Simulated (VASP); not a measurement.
# GaP, molecular dynamics at constant pressure: which settings are enough?

GaP, F-43m (no. 216), 8 atoms in the cell. LDA, molecular dynamics; PAW potentials Ga_d, P (LDA set). VASP 6.6.1.

Wanted: mean volume within 0.5 %; mean lengths of the cell vectors within 0.3 %.

Ensemble: NpT; Target temperature (K): 600; Target pressure (GPa): 5.

POSCAR:
```
GaP
1.0
    5.4505000000      0.0000000000      0.0000000000
    0.0000000000      5.4505000000      0.0000000000
    0.0000000000      0.0000000000      5.4505000000
Ga P
4 4
Direct
    0.0000000000      0.0000000000      0.0000000000
    0.0000000000      0.5000000000      0.5000000000
    0.5000000000      0.0000000000      0.5000000000
    0.5000000000      0.5000000000      0.0000000000
    0.2500000000      0.2500000000      0.2500000000
    0.2500000000      0.7500000000      0.7500000000
    0.7500000000      0.2500000000      0.7500000000
    0.7500000000      0.7500000000      0.2500000000
```

The series start from Cutoff (eV): 380; Precision and projection: Accurate, reciprocal space; Electronic threshold (eV): 1e-5. Each series keeps the choices made before it, and each single choice may use up half of a tolerance.

## Cutoff (eV)

| Cutoff (eV) | Mean volume (Å³/atom) | Mean lengths of the cell vectors, largest deviation against the largest value | Time (s) |
|---|---|---|---|
| 250 | 18.39 | 0.72 % | 65 |
| 290 | 18.59 | 0.074 % | 72 |
| 330 | 18.57 | 0.067 % | 81 |
| 380 | 18.57 | 0.074 % | 105 |
| 430 | 18.59 | 0.033 % | 126 |
| 490 (reference) | 18.6 | 0 % | 135 |

Chosen: 290, the loosest value from which every tighter one stays within half of the tolerance.

## Precision and projection

| Precision and projection | Mean volume (Å³/atom) | Mean lengths of the cell vectors, largest deviation against the largest value | Time (s) |
|---|---|---|---|
| Accurate, reciprocal space | 18.59 | 0 % | 72 |
| Accurate, Auto | 18.58 | 0.0037 % | 89 |
| Normal, Auto | 18.59 | 0.015 % | 60 |
| Low, Auto | 18.59 | 0.11 % | 52 |

Chosen: Accurate, reciprocal space; no other choice that stays within half of the tolerance saves 30 % of the time.

## Electronic threshold (eV)

| Electronic threshold (eV) | Mean volume (Å³/atom) | Mean lengths of the cell vectors, largest deviation against the largest value | Time (s) |
|---|---|---|---|
| 0.001 | 18.6 | 0.045 % | 51 |
| 0.0001 | 18.59 | 0.019 % | 57 |
| 1e-5 | 18.59 | 0.0056 % | 72 |
| 1e-6 (reference) | 18.59 | 0 % | 86 |

Chosen: 0.001.

## All choices together

| Input | Mean volume (Å³/atom) | Mean lengths of the cell vectors, largest deviation against the largest value | Time (s) |
|---|---|---|---|
| default cutoff, precision and lattice mass (naive) | 19.78 | 3.2 % | 40 |
| chosen settings | 18.6 | 0.028 % | 51 |
| reference settings throughout | 18.61 | 0 % | 160 |

The tolerance is met.

Values of the reference run: Mean lengths of the cell vectors: 5.378, 5.347, 5.182 Å.

## The input

INCAR:
```
GGA = CA
PREC = Accurate
ENCUT = 290
EDIFF = 0.001
NELMIN = 4
NELM = 60
ALGO = Normal
LREAL = F
LASPH = T
ISMEAR = 0
SIGMA = 0.05
ISYM = 0
LWAVE = F
LCHARG = F
IBRION = 0
NSW = 100
POTIM = 2.0
TEBEG = 600
TEEND = 600
ISIF = 3
MDALGO = 3
LANGEVIN_GAMMA = 10 10
LANGEVIN_GAMMA_L = 10
PMASS = 100
PSTRESS = 50
RANDOM_SEED = 392028 0 0
KPAR = 4
NCORE = 2
```

KPOINTS:
```
k-points
0
Monkhorst-Pack
  2 2 2
```

Commands:
```
cat potpaw_LDA.64/Ga_d/POTCAR potpaw_LDA.64/P/POTCAR > POTCAR
mpirun -np 8 vasp_std > vasp.out
```

Limits: 200 fs of 8 atoms are too short for converged averages; the cell is only 5.5 Å across, so each atom moves in step with near copies of itself.

The chosen input took VASP 6.6.1 51 s on 8 cores (AMD EPYC 7R13 (Zen 3)), a shared host.

## An input that fails: variable cell asked of the Nose-Hoover thermostat

It runs to its end, but against the unchanged starting input it is off by 9 % in the mean volume, 5.1 % in the mean lengths of the cell vectors.

Changes against the starting input:
```
- MDALGO = 3
- LANGEVIN_GAMMA = 10 10
- LANGEVIN_GAMMA_L = 10
- PMASS = 100
+ MDALGO = 2
+ SMASS = 0
```
